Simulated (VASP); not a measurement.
Computed with revPBE GGA, VASP's PBE PAW potentials (set 64) (plane waves; VASP 6.6.1).

VASP ran on this input.

### KPOINTS
```
K-points
0
gamma
  14 14 14
0 0 0
```

INCAR:
```
# general
SYSTEM   =  FeO
PREC     =  Accurate
ENCUT    =  520
LREAL    =  .FALSE.
LASPH    =  .TRUE.

# electronic loop
EDIFF    =  1E-7
NELM     =  100
ALGO     =  Normal
LMAXMIX  =  4

# smearing
ISMEAR   =  -5

# functional
GGA      =  RE

# spin
ISPIN    =  2
MAGMOM   =  3.4 -3.4 2*0.0

# ions
ISIF     =  2

# output
LWAVE    =  .FALSE.
LCHARG   =  .TRUE.
LORBIT   =  11
NEDOS    =  601

# other
LEFG     =  .TRUE.
```

**POSCAR**
```
FeO
5.7020260
  0.7922964534   0.4314314502   0.4314314502
  0.4314314502   0.7922964534   0.4314314502
  0.4314314502   0.4314314502   0.7922964534
Fe O
2 2
Cartesian
  0.0000000000   0.0000000000   0.0000000000
  0.8275796769   0.8275796769   0.8275796769
  0.4137898385   0.4137898385   0.4137898385
  1.2413695154   1.2413695154   1.2413695154
```

POTCAR, in this order: Fe O (PBE.64 set). Program: vasp_std.

The resulting files:

### OUTCAR
```
 ion  position               nearest neighbor table
   1  0.000  0.000  0.000-   4 2.16   4 2.16   4 2.16   3 2.16   3 2.16   3 2.16
   2  0.500  0.500  0.500-   3 2.16   3 2.16   3 2.16   4 2.16   4 2.16   4 2.16
   3  0.250  0.250  0.250-   1 2.16   1 2.16   1 2.16   2 2.16   2 2.16   2 2.16
   4  0.750  0.750  0.750-   2 2.16   2 2.16   2 2.16   1 2.16   1 2.16   1 2.16
  LATTYP: Found a trigonal (rhomboedric) cell.
 ALAT       =     5.7020256081
 COS(alpha) =     0.8697764316
 Subroutine PRICEL returns following result:
  LATTYP: Found a trigonal (rhomboedric) cell.
 ALAT       =     3.2008217229
 COS(alpha) =     0.5867385006
 Subroutine GETGRP returns: Found 12 space group operations
The static configuration has the point symmetry D_3d.
The dynamic configuration has the point symmetry D_3d.
The overall configuration has the point symmetry D_3d.
 Subroutine INISYM returns: Found 12 space group operations
 Subroutine IBZKPT returns following result:
 Found    288 irreducible k-points:

 Following reciprocal coordinates:
            Coordinates               Weight
  0.000000  0.000000  0.000000      1.000000
  0.071429  0.000000  0.000000      6.000000
  0.142857  0.000000  0.000000      6.000000
  0.214286  0.000000  0.000000      6.000000
  0.285714  0.000000  0.000000      6.000000
  0.357143  0.000000  0.000000      6.000000
  0.428571  0.000000  0.000000      6.000000
  0.500000  0.000000  0.000000      3.000000
  0.071429  0.071429 -0.000000      6.000000
  0.142857  0.071429  0.000000     12.000000
  0.214286  0.071429  0.000000     12.000000
  0.285714  0.071429  0.000000     12.000000
  0.357143  0.071429  0.000000     12.000000
  0.428571  0.071429  0.000000     12.000000
  0.500000  0.071429 -0.000000     12.000000
 -0.428571  0.071429  0.000000     12.000000
 -0.357143  0.071429 -0.000000     12.000000
 -0.285714  0.071429 -0.000000     12.000000
...
```

OSZICAR:
```
       N       E                     dE             d eps       ncg     rms          rms(c)
DAV:   1     0.256137297265E+03    0.25614E+03   -0.14005E+04 20872   0.188E+03
DAV:   2     0.848748455314E+01   -0.24765E+03   -0.23949E+03 20888   0.404E+02
DAV:   3    -0.317500696110E+02   -0.40238E+02   -0.38372E+02 31236   0.167E+02
DAV:   4    -0.336909708773E+02   -0.19409E+01   -0.18957E+01 28364   0.356E+01
DAV:   5    -0.337321738286E+02   -0.41203E-01   -0.41156E-01 29224   0.477E+00    0.227E+01
DAV:   6    -0.299586563711E+02    0.37735E+01   -0.71509E+01 32666   0.112E+02    0.263E+01
DAV:   7    -0.284886338638E+02    0.14700E+01   -0.11758E+01 33266   0.740E+01    0.124E+01
DAV:   8    -0.285824369492E+02   -0.93803E-01   -0.14448E+00 22184   0.105E+01    0.769E+00
DAV:   9    -0.285502258602E+02    0.32211E-01   -0.36892E-01 35726   0.131E+01    0.191E+00
DAV:  10    -0.285390667028E+02    0.11159E-01   -0.12781E-01 29266   0.952E+00    0.334E-01
DAV:  11    -0.285406448379E+02   -0.15781E-02   -0.25431E-02 31808   0.160E+00    0.974E-02
DAV:  12    -0.285407812745E+02   -0.13644E-03   -0.56669E-04 27792   0.276E-01    0.625E-02
DAV:  13    -0.285408002762E+02   -0.19002E-04   -0.11042E-04 27204   0.198E-01    0.455E-02
DAV:  14    -0.285407841816E+02    0.16095E-04   -0.69672E-05 34674   0.163E-01    0.144E-02
DAV:  15    -0.285407772136E+02    0.69680E-05   -0.11381E-05 30652   0.551E-02    0.123E-02
DAV:  16    -0.285407774556E+02   -0.24205E-06   -0.25583E-06 30850   0.235E-02    0.430E-03
DAV:  17    -0.285407791513E+02   -0.16957E-05   -0.49876E-07 16606   0.127E-02    0.184E-03
DAV:  18    -0.285407795872E+02   -0.43592E-06   -0.12134E-07 10624   0.636E-03    0.898E-04
DAV:  19    -0.285407794949E+02    0.92332E-07   -0.68057E-08 10568   0.335E-03
   1 F= -.28540779E+02 E0= -.28540779E+02  d E =0.000000E+00  mag=     0.0000
```

OUTCAR:
```
------------------------ aborting loop because EDIFF is reached ----------------------------------------
  FORCE on cell =-STRESS in cart. coord.  units (eV):
  Direction    XX          YY          ZZ          XY          YZ          ZX
  --------------------------------------------------------------------------------------
  Total       -0.0644510     -0.0644510     -0.0644510      0.0695970      0.0695970      0.0695970
  in kB       -2.5841844     -2.5841844     -2.5841844      2.7905119      2.7905119      2.7905119
  external PRESSURE =      -2.5841844 kB  Pullay stress =       0.0000000 kB
  volume of cell :       39.96
      direct lattice vectors                 reciprocal lattice vectors
     4.517694977  2.460033346  2.460033346     0.359311478 -0.126677076 -0.126677076
     2.460033346  4.517694977  2.460033346    -0.126677076  0.359311478 -0.126677076
     2.460033346  2.460033346  4.517694977    -0.126677076 -0.126677076  0.359311478
 POSITION                                       TOTAL-FORCE (eV/Angst)
 -----------------------------------------------------------------------------------
      0.00000      0.00000      0.00000         0.000000     -0.000000      0.000000
      4.71888      4.71888      4.71888         0.000000      0.000000      0.000000
      2.35944      2.35944      2.35944         0.000000     -0.000000     -0.000000
      7.07832      7.07832      7.07832        -0.000000      0.000000      0.000000
 -----------------------------------------------------------------------------------
    total drift:                                0.000000     -0.000000     -0.000000
  FREE ENERGIE OF THE ION-ELECTRON SYSTEM (eV)
  ---------------------------------------------------
  free  energy   TOTEN  =       -28.5407794949 eV

  energy  without entropy=      -28.5407794949  energy(sigma->0) =      -28.54077949

 total charge

# of ion       s       p       d       tot
------------------------------------------
    1        0.286   0.351   6.106   6.743
    2        0.286   0.351   6.106   6.743
    3        1.567   3.420   0.000   4.986
    4        1.567   3.420   0.000   4.986
--------------------------------------------------
tot          3.705   7.541  12.213  23.459

 magnetization (x)

# of ion       s       p       d       tot
------------------------------------------
    1        0.003  -0.005   3.440   3.438
    2       -0.003   0.005  -3.440  -3.438
    3        0.000   0.000   0.000   0.000
    4        0.000   0.000   0.000   0.000
--------------------------------------------------
tot          0.000   0.000   0.000   0.000

 Electric field gradients after diagonalization (V/A^2)
 (convention: |V_zz| > |V_xx| > |V_yy|)
----------------------------------------------------------------------
 ion       V_xx      V_yy      V_zz     asymmetry (V_yy - V_xx)/ V_zz
----------------------------------------------------------------------
   1       4.259     4.259    -8.519       0.000
   2       4.259     4.259    -8.519       0.000
   3     -12.872   -12.872    25.744       0.000
   4     -12.872   -12.872    25.744       0.000
```
(Selected blocks of OUTCAR.)

For a metal the tetrahedron method with Blöchl corrections gives inexact stress and forces.

The compound is FeO in the rock salt, AFM-II order structure. It was relaxed first.
